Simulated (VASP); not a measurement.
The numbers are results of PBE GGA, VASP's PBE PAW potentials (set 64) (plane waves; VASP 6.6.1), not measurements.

VASP ran on this input.

### INCAR
```
! general
SYSTEM  = Li2Se
PREC    = Accurate
ENCUT   = 520
LREAL   = .FALSE.
LASPH   = .TRUE.   ! aspherical one-centre terms
ICHARG  = 11

! electronic loop
EDIFF   = 1E-6
NELM    = 100   ! most electronic steps
ALGO    = Normal
LMAXMIX = 4

! smearing
ISMEAR  = 0   ! Gaussian
SIGMA   = 0.05

! functional
GGA     = PE   ! PBE

! output
LWAVE   = .FALSE.
LCHARG  = .FALSE.
```

KPOINTS:
```
k-points along high-symmetry lines
15
Line-mode
Reciprocal
  0.000000   0.000000   0.000000 ! GAMMA
  0.500000   0.000000   0.500000 ! X

  0.500000   0.000000   0.500000 ! X
  0.625000   0.250000   0.625000 ! U

  0.375000   0.375000   0.750000 ! K
  0.000000   0.000000   0.000000 ! GAMMA

  0.000000   0.000000   0.000000 ! GAMMA
  0.500000   0.500000   0.500000 ! L

  0.500000   0.500000   0.500000 ! L
  0.500000   0.250000   0.750000 ! W

  0.500000   0.250000   0.750000 ! W
  0.500000   0.000000   0.500000 ! X
```

POSCAR:
```
Li2Se
1
    0.0000000000     3.0000000000     3.0000000000
    3.0000000000     0.0000000000     3.0000000000
    3.0000000000     3.0000000000     0.0000000000
Li Se
2 1
Direct
  0.2500000000   0.2500000000   0.2500000000
  0.7500000000   0.7500000000   0.7500000000
  0.0000000000   0.0000000000   0.0000000000
```

POTCAR, in this order: Li_sv Se (PBE.64 set). Program: vasp_std. Read from the step before: CHGCAR.

The resulting files:

### OUTCAR
```
 ion  position               nearest neighbor table
   1  0.250  0.250  0.250-   3 2.60   3 2.60   3 2.60   3 2.60
   2  0.750  0.750  0.750-   3 2.60   3 2.60   3 2.60   3 2.60
   3  0.000  0.000  0.000-   2 2.60   2 2.60   2 2.60   1 2.60   2 2.60   1 2.60   1 2.60   1 2.60
  LATTYP: Found a face centered cubic cell.
 ALAT       =     6.0000000000
 Subroutine PRICEL returns:
 Original cell was already a primitive cell.
 Subroutine GETGRP returns: Found 48 space group operations
The static configuration has the point symmetry O_h .
The dynamic configuration has the point symmetry O_h .
 Subroutine INISYM returns: Found 48 space group operations
   k-points           NKPTS =     90   k-points in BZ     NKDIM =     90   number of bands    NBANDS=     10
   number of dos      NEDOS =    301   number of ions     NIONS =      3
   total plane-waves  NPLWV =  32768
   dimension x,y,z NGX =    32 NGY =   32 NGZ =   32
   dimension x,y,z NGXF=    64 NGYF=   64 NGZF=   64
   ions per type =               2   1
   PREC   = accura    normal or accurate (medium, high low for compatibility)
   ISTART =      0    job   : 0-new  1-cont  2-samecut
   ICHARG =     11    charge: 1-file 2-atom 10-const
   ISPIN  =      1    spin polarized calculation?
   LNONCOLLINEAR =      F non collinear calculations
   LSORBIT =      F    spin-orbit coupling
   INIWAV =      1    electr: 0-lowe 1-rand  2-diag
   ENCUT  =  520.0 eV  38.22 Ry    6.18 a.u.   7.89  7.89  7.89*2*pi/ulx,y,z
   NELM   =    100;   NELMIN=  2; NELMDL= -5     # of ELM steps
   EDIFF  = 0.1E-05   stopping-criterion for ELM
   LREAL  =      F    real-space projection
   NLSPLINE    = F    spline interpolate recip. space projectors
   LMAXMIX     =    4 max onsite mixed and CHGCAR
   VOSKOWN=      0    Vosko Wilk Nusair interpolation
   EDIFFG = 0.1E-04   stopping-criterion for IOM
   NSW    =      0    number of steps for IOM
   NBLOCK =      1;   KBLOCK =      1    inner block; outer block
   IBRION =     -1    ionic relax: 0-MD 1-quasi-New 2-CG
   NFREE  =      0    steps in history (QN), initial steepest desc. (CG)
   ISIF   =      2    stress and relaxation
   ISYM   =      2    0-nonsym 1-usesym 2-fastsym
   TEIN   =    0.0    initial temperature
...
```

File OSZICAR:
```
       N       E                     dE             d eps       ncg     rms          rms(c)
DAV:   1     0.363436761652E+02    0.36344E+02   -0.58455E+03  1800   0.117E+03
DAV:   2    -0.469706566219E+01   -0.41041E+02   -0.39078E+02  2230   0.184E+02
DAV:   3    -0.102416330866E+02   -0.55446E+01   -0.55293E+01  3222   0.528E+01
DAV:   4    -0.105014821465E+02   -0.25985E+00   -0.25973E+00  2532   0.118E+01
DAV:   5    -0.105062000327E+02   -0.47179E-02   -0.47173E-02  2660   0.153E+00
DAV:   6    -0.105062746944E+02   -0.74662E-04   -0.74661E-04  2620   0.170E-01
DAV:   7    -0.105062765271E+02   -0.18327E-05   -0.18327E-05  2782   0.200E-02
DAV:   8    -0.105062765775E+02   -0.50332E-07   -0.50340E-07  2370   0.253E-03
   1 F= -.10506277E+02 E0= -.10506277E+02  d E =-.249871E-17
```

### OUTCAR
```
 val. band max:        1.0116577239   @ k =   0.0000   0.0000   0.0000

 cond. band min:       3.9828863193   @ k =   0.5000   0.0000   0.5000



 k-point     1 :       0.0000    0.0000    0.0000
  band No.  band energies     occupation
      1     -43.7061      2.00000
      2     -43.6819      2.00000
      3     -10.3821      2.00000
      4       1.0117      2.00000
      5       1.0117      2.00000
      6       1.0117      2.00000
      7       4.4112      0.00000
      8       6.6312      0.00000
      9       6.6312      0.00000
     10       6.6312      0.00000

 k-point     2 :       0.0357    0.0000    0.0357
  band No.  band energies     occupation
      1     -43.7060      2.00000
      2     -43.6820      2.00000
      3     -10.3766      2.00000
      4       0.9544      2.00000
      5       0.9860      2.00000
      6       0.9860      2.00000
      7       4.4816      0.00000
      8       6.6381      0.00000
      9       6.6758      0.00000
     10       6.6758      0.00000

 k-point     3 :       0.0714    0.0000    0.0714
  band No.  band energies     occupation
      1     -43.7056      2.00000
      2     -43.6822      2.00000
      3     -10.3604      2.00000
      4       0.7983      2.00000
      5       0.9121      2.00000
      6       0.9121      2.00000
      7       4.6718      0.00000
      8       6.6587      0.00000
      9       6.8063      0.00000
     10       6.8063      0.00000

 k-point     4 :       0.1071    0.0000    0.1071
  band No.  band energies     occupation
      1     -43.7051      2.00000
      2     -43.6827      2.00000
      3     -10.3341      2.00000
      4       0.5774      2.00000
      5       0.7989      2.00000
      6       0.7989      2.00000
      7       4.9297      0.00000
      8       6.6919      0.00000
      9       7.0137      0.00000
     10       7.0137      0.00000

 k-point     5 :       0.1429    0.0000    0.1429
  band No.  band energies     occupation
...
```

The density is held fixed in this step, so its total energy and stress have no physical meaning.

The compound is Li2Se in the antifluorite structure. The cell was not relaxed at this level.
